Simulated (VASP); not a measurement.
# Screened Coulomb integrals of an active space by constrained RPA for 5 other small molecules

LDA, constrained RPA for the effective Coulomb interaction, VASP 6.6.1. Empty bands asked for: 120; Cutoff of the response function (eV): 90; k mesh: 1 × 1 × 1. Cutoff, mesh and other numerical settings are chosen for each system.

| System | SMILES | Target states | Screened Coulomb integral, mean over all pairs of target states (eV) | Bare Coulomb integral, mean over all pairs (eV) | Screened exchange between different states, mean (eV) | Bare exchange between different states, mean (eV) |
|---|---|---|---|---|---|---|
| LiH | [LiH] | HOMO and LUMO | 7.81 | 8.96 | 0.84 | 1.20 |
| ZnH₂ | [ZnH2] | HOMO and LUMO | 7.15 | 8.65 | 0.22 | 0.30 |
| GaH₃ | [GaH3] | HOMO-1 to LUMO | 7.19 | 8.82 | 0.38 | 0.62 |
| GeH₂ | [GeH2] | HOMO and LUMO | 7.21 | 9.74 | 0.47 | 0.71 |
| Li₂ | [Li][Li] | HOMO and LUMO | 6.67 | 6.93 | 1.26 | 1.29 |

Limits: the molecule sits in a small periodic box, whose images bear on all the integrals, and no larger one was tried.

## Input for Li₂

INCAR.step1:
```
  ALGO = Normal
  EDIFF = 1E-7
  ENCUT = 350
  GGA = CA
  ISMEAR = -1
  LASPH = True
  LCHARG = False
  LWAVE = True
  NELM = 150
  PREC = Accurate
  SIGMA = 0.02
```

INCAR.step2, as INCAR.step1 but for:
```
- ALGO = Normal
- NELM = 150
+ ALGO = Exact
+ LOPTICS = True
+ NBANDS = 121
+ NELM = 1
```

INCAR.step3:
```
  ALGO = CRPA
  ENCUT = 350
  ENCUTGW = 90
  GGA = CA
  ISMEAR = -1
  LASPH = True
  LCHARG = False
  LOCALIZED_BASIS = BLOCH
  LWAVE = False
  NBANDS = 124
  NCRPA_BANDS = 1 2
  NTARGET_STATES = 1 2
  PREC = Accurate
  PRECFOCK = Fast
  SIGMA = 0.02
```

KPOINTS:
```
k-points
0
Gamma
  1 1 1
```

POSCAR:
```
Li
1.0
    5.0000000000      0.0000000000      0.0000000000
    0.0000000000      5.0000000000      0.0000000000
    0.0000000000      0.0000000000      7.6700000000
Li
2
Direct
    0.5000000000      0.5000000000      0.3257561900
    0.5000000000      0.5000000000      0.6742438100
```

Commands (each step's output is kept before the next begins):
```
cat potpaw_LDA.64/Li_GW/POTCAR > POTCAR
cp INCAR.step1 INCAR
mpirun -np 4 vasp_std > vasp.out
cp INCAR.step2 INCAR
mpirun -np 4 vasp_std > vasp.out
cp INCAR.step3 INCAR
mpirun -np 4 vasp_std > vasp.out
```

Time and hardware: 5 timed runs behind this (inputs of 2 to 4 atoms) took 15 s to 2.7 min of wall time each (median 56 s), on 4 MPI ranks of various Intel Xeon processors. The hosts were shared with other jobs, which can slow a run.
